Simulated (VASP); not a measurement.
# LuZrH2 (a cell with a defect) in VASP: further runs, part 2 of 2

VASP 6.6.1. Earlier steps stand in the parts before.

## 3. Single point, PBE

INCAR reads:

```
PREC = Accurate
ENCUT = 520
EDIFF = 1E-6
ISMEAR = -1
SIGMA = 0.05
LREAL = False
LASPH = True
NELM = 60
ALGO = Normal
ISIF = 2
LWAVE = False
LCHARG = True
GGA = PE
LELF = True
LVHAR = True
NBANDS = 28
```

KPOINTS reads:

```
Automatic mesh
0
Gamma
  4 5 5
```

POSCAR reads:

```
LuZrH2
1.0
   -2.2610090000      2.1851110000      2.7001980000
    2.1077550000     -2.1298810000      2.5352470000
    2.1305500000      1.9994220000     -2.6565000000
Zr H Lu
1 2 1
Direct
    0.0677236608      0.0232112252      0.0661018191
    0.8356711426      0.2526546912      0.5469736856
    0.2541516775      0.7691589042      0.4828747057
    0.6597633639      0.4881984241      0.1193251669
```

Potentials or basis: VASP PAW PBE potentials, release 64 (Zr_sv, H, Lu).

On the command line:

```console
$ cat potpaw_PBE.64/Zr_sv/POTCAR potpaw_PBE.64/H/POTCAR potpaw_PBE.64/Lu/POTCAR > POTCAR
$ mpirun -np 1 vasp_std > vasp.out
```

OUTCAR:

```text
PREC = Accurate
   ENCUT = 520
   EDIFF = 1E-6
   ISMEAR = -1
   LREAL = False
   LASPH = True
   NELM = 60
   ISIF = 2
   GGA = PE

 ion  position               nearest neighbor table
   1  0.068  0.023  0.066-   3 2.18   4 2.63   4 2.68   4 2.69   4 2.77   4 3.06   4 3.46
   2  0.836  0.253  0.547-   4 2.15
   3  0.254  0.769  0.483-   4 1.97   1 2.18
   4  0.660  0.488  0.119-   3 1.97   2 2.15   1 2.63   1 2.68   1 2.69   1 2.77   1 3.06   1 3.46

  LATTYP: Found a triclinic cell.
 ALAT       =     3.9489142668
 B/A-ratio  =     1.4616663954
 C/A-ratio  =     0.9939723675
 COS(alpha) =     0.0076353025
 COS(beta)  =     0.4195333400
 COS(gamma) =     0.7486384050

  Lattice vectors:

 A1 = (  -2.1305500000,  -1.9994220000,   2.6565000000)
 A2 = (  -4.1078460000,  -4.0540740000,   0.0775550000)
 A3 = (   2.1077550000,  -2.1298810000,   2.5352470000)

Analysis of symmetry for initial positions (statically):
=====================================================================
 Subroutine PRICEL returns:
 Original cell was already a primitive cell.

 Routine SETGRP: Setting up the symmetry group for a
 triclinic supercell.

 Subroutine GETGRP returns: Found  1 space group operations
 (whereof  1 operations were pure point group operations)
 out of a pool of  2 trial point group operations.

The static configuration has the point symmetry C_1 .

Analysis of symmetry for dynamics (positions and initial velocities):
=====================================================================
 Subroutine PRICEL returns:
 Original cell was already a primitive cell.

 Routine SETGRP: Setting up the symmetry group for a
 triclinic supercell.

 Subroutine GETGRP returns: Found  1 space group operations
 (whereof  1 operations were pure point group operations)
[... 122 lines left out ...]
   EFERMI_NEDOS =   21; number of points for ismear=-14 and -15
   IALGO  =     38    algorithm
   IMIX   =      4    mixing-type and parameters
     AMIX     =   0.40;   BMIX     =  1.00
     AMIX_MAG =   1.60;   BMIX_MAG =  1.00
  volume/ion in A,a.u.               =      11.58        78.18
  Fermi-wavevector in a.u.,A,eV,Ry     =   1.545666  2.920886 32.505465  2.389084
  Thomas-Fermi vector in A             =   2.651012
   LORBIT       =      0    0 simple, 1 ext, 2 COOP (PROOUT), +10 PAW based schemes
   GGA     = PE    functional components
   LHFCALC =     F    Hartree Fock is set to
   AEXX    =    0.0000 exact exchange contribution
   IVDW    =     0    specifies the selected vdW correction
   LEPSILON=     F    determine dielectric tensor
   LRPA    =     F    only Hartree local field effects (RPA)
 non-spin polarized calculation
  energy-cutoff  :      520.00
  volume of cell :       46.34
 maximum number of plane-waves:      1259
 NGX is ok and might be reduce to    32
   NGX = 15   NGY = 15   NGZ = 15

 number of electron      39.0000003 magnetization

 Free energy of the ion-electron system (eV)
  ---------------------------------------------------
  ext. energy  EPLUGINS =         0.00000000
  ---------------------------------------------------
  free energy    TOTEN  =       -17.24753023 eV

  energy without entropy =      -17.23146586  energy(sigma->0) =      -17.23949805

 E-fermi :   6.8301     XC(G=0): -11.9065

 val. band max:        6.8182272119   @ k =   0.2500   0.2000   0.0000
 cond. band min:       6.8864245997   @ k =   0.0000   0.0000   0.2000
 fundamental gap:      0.0681973878
 Fermi energy:         6.8301398421

 k-point     1 :       0.0000    0.0000    0.0000
  band No.  band energies     occupation
      1     -48.9702      2.00000
      2     -41.8541      2.00000
      3     -20.9172      2.00000
      4     -20.3882      2.00000
      5     -20.2016      2.00000
      6     -19.5064      2.00000
[... 733 lines left out ...]
     27      12.8175      0.00000
     28      14.4882      0.00000

 [... further k-points ...]

------------------------ aborting loop because EDIFF is reached ----------------------------------------

  FORCE on cell =-STRESS in cart. coord.  units (eV):
  Direction    XX          YY          ZZ          XY          YZ          ZX
  --------------------------------------------------------------------------------------
  -------------------------------------------------------------------------------------
  Total        3.8647386      3.0870165     10.0717100      0.2202119      1.1421842     -1.0762145
  in kB      133.6253348    106.7351929    348.2345836      7.6139408     39.4916102    -37.2106718
  external PRESSURE =     196.1983704 kB  Pullay stress =       0.0000000 kB

 VOLUME and BASIS-vectors are now :
 -----------------------------------------------------------------------------
  energy-cutoff  :      520.00
  volume of cell :       46.34
      direct lattice vectors                 reciprocal lattice vectors
    -2.261009000  2.185111000  2.700198000     0.012710820  0.237399215  0.188873424
     2.107755000 -2.129881000  2.535247000     0.241777023  0.005469828  0.198025420
     2.130550000  1.999422000 -2.656500000     0.243661285  0.246524468  0.004531901

 POSITION                                       TOTAL-FORCE (eV/Angst)
 -----------------------------------------------------------------------------------
      0.03663      0.23071      0.06611        -0.489517      2.050788      0.614364
     -0.19157      2.38154      1.44398        -0.039214      0.249852     -0.224640
      2.07535     -0.11740      1.35351         0.021180      0.573922      0.723040
     -0.20850      0.64043      2.70221         0.507552     -2.874563     -1.112764
 -----------------------------------------------------------------------------------
    total drift:                                0.000262     -0.000262      0.000336

  FREE ENERGIE OF THE ION-ELECTRON SYSTEM (eV)
  ---------------------------------------------------
  free  energy   TOTEN  =       -17.2475302297 eV

  energy  without entropy=      -17.2314658609  energy(sigma->0) =      -17.23949805
```

stdout:

```text
POSCAR found type information on POSCAR ZrH Lu
 POSCAR found :  3 types and       4 ions
 scaLAPACK will be used
 LDA part: xc-table for (Slater+PW92), standard interpolation
 POSCAR, INCAR and KPOINTS ok, starting setup
 FFT: planning ... GRIDC
 FFT: planning ... GRID_SOFT
 FFT: planning ... GRID
 WAVECAR not read
 entering main loop
```

Run time: 56 s. Hardware: 1 thread of Intel Xeon Platinum 8259CL at 2.50GHz (Skylake/Cascade Lake), shared host; peak memory 0.23 GiB.

Results:

| Property | Result |
| --- | --- |
| Free energy | -17.2475 eV |
| Pressure | 19.6 GPa |
| Largest force | 3.124 eV/Å |
| Band gap on the k mesh | none (metal or under the smearing width) |

Forces in eV/Å, atoms in the order of the input:
```
Zr  -0.490  2.051  0.614
H   -0.039  0.250 -0.225
H    0.021  0.574  0.723
Lu   0.508 -2.875 -1.113
```

Levels at points of the mesh, in eV from the Fermi level:
```
           k point  band 15  band 16  band 17  band 18  band 19  band 20  band 21  band 22  band 23  band 24
(0.00, 0.00, 0.00)    -4.81    -4.79    -3.81    -2.74    -1.57    -1.44    -1.28    -0.89     5.35     6.08
(0.50, 0.00, 0.00)    -4.81    -4.80    -4.77    -0.89    -0.08     0.44     0.68     1.91     2.31     3.03
```

Caveat: the k mesh is coarse (spacing up to 0.48 Å⁻¹), so the values aren't converged; so large a pressure means that the cell lies far from this level's equilibrium, or that cutoff or potentials fall short. Spin-orbit coupling is left out, which matters for the levels of Lu.
